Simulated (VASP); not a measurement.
Method: PBEsol GGA with spin-orbit coupling, VASP's PBE PAW potentials (set 64) (plane waves; VASP 6.6.1).

A VASP calculation is set up with these files.

INCAR:
```
! general
SYSTEM        = BaRh2
PREC          = Accurate
ENCUT         = 300
LREAL         = .FALSE.
LASPH         = .TRUE.

! electronic loop
EDIFF         = 1E-6
NELM          = 100
ALGO          = Normal
LMAXMIX       = 4

! smearing
ISMEAR        = -1
SIGMA         = 0.136

! functional
GGA           = PS
GGA_COMPAT    = .FALSE.

! spin
LSORBIT       = .TRUE.
LNONCOLLINEAR = .TRUE.

! ions
ISIF          = 2

! output
LWAVE         = .FALSE.
LCHARG        = .FALSE.
LORBIT        = 11
```

POSCAR:
```
BaRh2
1
    0.0000000000     3.9574050000     3.9574050000
    3.9574050000     0.0000000000     3.9574050000
    3.9574050000     3.9574050000     0.0000000000
Ba Rh
2 4
Direct
  0.5000000000   0.5000000000   0.5000000000
  0.7500000000   0.7500000000   0.7500000000
  0.1250000000   0.1250000000   0.6250000000
  0.1250000000   0.6250000000   0.1250000000
  0.1250000000   0.1250000000   0.1250000000
  0.6250000000   0.1250000000   0.1250000000
```

KPOINTS:
```
Automatic mesh
0
gamma
5 5 5
```

POTCAR, in this order: Ba_sv Rh_pv (PBE.64 set). Program: vasp_ncl. The INCAR's line for the spin-polarised start is left out here.

What VASP printed:

OSZICAR:
```
       N       E                     dE             d eps       ncg     rms          rms(c)
DAV:   1     0.697021784180E+03    0.69702E+03   -0.34812E+04  4824   0.112E+03
DAV:   2     0.240246516935E+01   -0.69462E+03   -0.66605E+03  4708   0.392E+02
DAV:   3    -0.391575785971E+02   -0.41560E+02   -0.39487E+02  5328   0.900E+01
DAV:   4    -0.409752690220E+02   -0.18177E+01   -0.18026E+01  5500   0.146E+01
DAV:   5    -0.410538845732E+02   -0.78616E-01   -0.78592E-01  5340   0.258E+00    0.200E+01
DAV:   6    -0.395747693996E+02    0.14791E+01   -0.24941E+01  4580   0.266E+01    0.843E+00
DAV:   7    -0.383985925483E+02    0.11762E+01   -0.43527E+00  4588   0.114E+01    0.545E+00
DAV:   8    -0.383713454916E+02    0.27247E-01   -0.47382E-01  4840   0.275E+00    0.222E+00
DAV:   9    -0.383489208292E+02    0.22425E-01   -0.10965E-01  4672   0.165E+00    0.667E-01
DAV:  10    -0.383488961739E+02    0.24655E-04   -0.51069E-03  4872   0.308E-01    0.247E-01
DAV:  11    -0.383487199222E+02    0.17625E-03   -0.44169E-04  4700   0.133E-01    0.668E-02
DAV:  12    -0.383487436588E+02   -0.23737E-04   -0.57087E-05  5172   0.399E-02    0.354E-02
DAV:  13    -0.383487460049E+02   -0.23462E-05   -0.23905E-06  4272   0.114E-02    0.146E-02
DAV:  14    -0.383487451098E+02    0.89518E-06   -0.18910E-06  3836   0.720E-03
   1 F= -.38348745E+02 E0= -.38128906E+02  d E =-.439678E+00  mag=    -0.0000     0.0000    -0.0001
```

File OUTCAR:
```
------------------------ aborting loop because EDIFF is reached ----------------------------------------
  FORCE on cell =-STRESS in cart. coord.  units (eV):
  Direction    XX          YY          ZZ          XY          YZ          ZX
  --------------------------------------------------------------------------------------
  Total       -3.0586832     -3.0586832     -3.0587151     -0.0000002      0.0000000     -0.0000000
  in kB      -39.5351683    -39.5351683    -39.5355803     -0.0000020      0.0000000     -0.0000000
  external PRESSURE =     -39.5353056 kB  Pullay stress =       0.0000000 kB
  volume of cell :      123.95
      direct lattice vectors                 reciprocal lattice vectors
     0.000000000  3.957405000  3.957405000    -0.126345421  0.126345421  0.126345421
     3.957405000  0.000000000  3.957405000     0.126345421 -0.126345421  0.126345421
     3.957405000  3.957405000  0.000000000     0.126345421  0.126345421 -0.126345421
 POSITION                                       TOTAL-FORCE (eV/Angst)
 -----------------------------------------------------------------------------------
      3.95741      3.95741      3.95741         0.000000      0.000000      0.000000
      5.93611      5.93611      5.93611        -0.000000     -0.000000     -0.000000
      2.96805      2.96805      0.98935         0.000000     -0.000000     -0.000000
      2.96805      0.98935      2.96805         0.000000     -0.000000     -0.000000
      0.98935      0.98935      0.98935         0.000000     -0.000000     -0.000000
      0.98935      2.96805      2.96805         0.000000     -0.000000      0.000000
 -----------------------------------------------------------------------------------
    total drift:                                0.000000      0.000000      0.000000
  FREE ENERGIE OF THE ION-ELECTRON SYSTEM (eV)
  ---------------------------------------------------
  free  energy   TOTEN  =       -38.3487451098 eV

  energy  without entropy=      -37.9090668109  energy(sigma->0) =      -38.12890596

 total charge

# of ion       s       p       d       tot
------------------------------------------
    1        2.042   5.525   0.562   8.130
    2        2.042   5.525   0.562   8.130
    3        0.408   6.146   7.151  13.705
    4        0.408   6.146   7.151  13.705
    5        0.408   6.146   7.151  13.705
    6        0.408   6.146   7.151  13.705
--------------------------------------------------
tot          5.717  35.634  29.728  71.079

 magnetization (x)

# of ion       s       p       d       tot
------------------------------------------
    1       -0.000   0.000   0.000  -0.000
    2       -0.000   0.000   0.000  -0.000
    3       -0.000  -0.000   0.000   0.000
    4        0.000   0.000  -0.000  -0.000
    5        0.000   0.000  -0.000  -0.000
    6       -0.000  -0.000   0.000   0.000
--------------------------------------------------
tot         -0.000   0.000   0.000  -0.000

 magnetization (y)

# of ion       s       p       d       tot
------------------------------------------
    1        0.000   0.000   0.000   0.000
    2        0.000   0.000   0.000   0.000
    3       -0.000  -0.000   0.000   0.000
    4       -0.000  -0.000   0.000   0.000
    5        0.000   0.000  -0.000  -0.000
    6        0.000   0.000  -0.000  -0.000
--------------------------------------------------
tot          0.000   0.000   0.000   0.000

 magnetization (z)

# of ion       s       p       d       tot
------------------------------------------
    1        0.000   0.000  -0.000   0.000
    2        0.000   0.000  -0.000   0.000
    3       -0.000  -0.000  -0.000  -0.000
    4       -0.000  -0.000  -0.000  -0.000
    5       -0.000  -0.000  -0.000  -0.000
    6       -0.000  -0.000  -0.000  -0.000
--------------------------------------------------
tot         -0.000  -0.000  -0.000  -0.000

 Ion:    1  E_soc:     -0.4204990

 Ion:    2  E_soc:     -0.4204990

 Ion:    3  E_soc:     -0.3231175

 Ion:    4  E_soc:     -0.3231175

 Ion:    5  E_soc:     -0.3231175

 Ion:    6  E_soc:     -0.3231175
```
(Selected blocks of OUTCAR.)

OUTCAR:
```
 val. band max:        6.4229546758   @ k =   0.4000   0.0000   0.0000

 cond. band min:       6.4734336716   @ k =   0.0000  -0.4000   0.4000


 Fermi energy:         6.4462035692

 k-point     1 :       0.0000    0.0000    0.0000
  band No.  band energies     occupation
      1     -41.5982      1.00000
      2     -41.5981      1.00000
      3     -41.5823      1.00000
      4     -41.5823      1.00000
      5     -41.5823      1.00000
      6     -41.5823      1.00000
      7     -41.4626      1.00000
      8     -41.4626      1.00000
      9     -38.0078      1.00000
     10     -38.0078      1.00000
     11     -37.9249      1.00000
     12     -37.9249      1.00000
     13     -37.8360      1.00000
     14     -37.8360      1.00000
     15     -37.8360      1.00000
     16     -37.8360      1.00000
     17     -37.6678      1.00000
     18     -37.6678      1.00000
     19     -37.6678      1.00000
     20     -37.6678      1.00000
     21     -37.6477      1.00000
     22     -37.6477      1.00000
     23     -37.6477      1.00000
     24     -37.6477      1.00000
     25     -20.6037      1.00000
     26     -20.6037      1.00000
     27     -20.0342      1.00000
     28     -20.0341      1.00000
     29      -7.5395      1.00000
     30      -7.5395      1.00000
     31      -6.6174      1.00000
     32      -6.6174      1.00000
     33      -5.8430      1.00000
     34      -5.8430      1.00000
     35      -5.8430      1.00000
     36      -5.8430      1.00000
     37      -4.6911      1.00000
     38      -4.6911      1.00000
     39      -4.6911      1.00000
     40      -4.6911      1.00000
     41       1.1249      1.00000
     42       1.1249      1.00000
     43       2.7530      1.00000
     44       2.7530      1.00000
     45       2.7951      1.00000
     46       2.7951      1.00000
     47       2.7951      1.00000
     48       2.7952      1.00000
     49       2.9609      1.00000
     50       2.9609      1.00000
     51       3.6482      1.00000
...
```

At this cut-off the stress carries a Pulay error, which pulls relaxed volumes low. The run has a spin-polarised start. The result is a metal: the printed "val. band max" and "cond. band min" are only the levels on this coarse k-mesh nearest the Fermi energy, not the edges of a gap.

The structure comes from a computed database's BaRh2 entry; how it stands against other phases isn't given here. The cell was not relaxed at this level. The run is one of a series of settings (GGA_COMPAT = .FALSE., ISPIN removed, LNONCOLLINEAR = .TRUE., LSORBIT = .TRUE., another spin-polarised start, program vasp_ncl against the base run), some of them coarse on purpose.
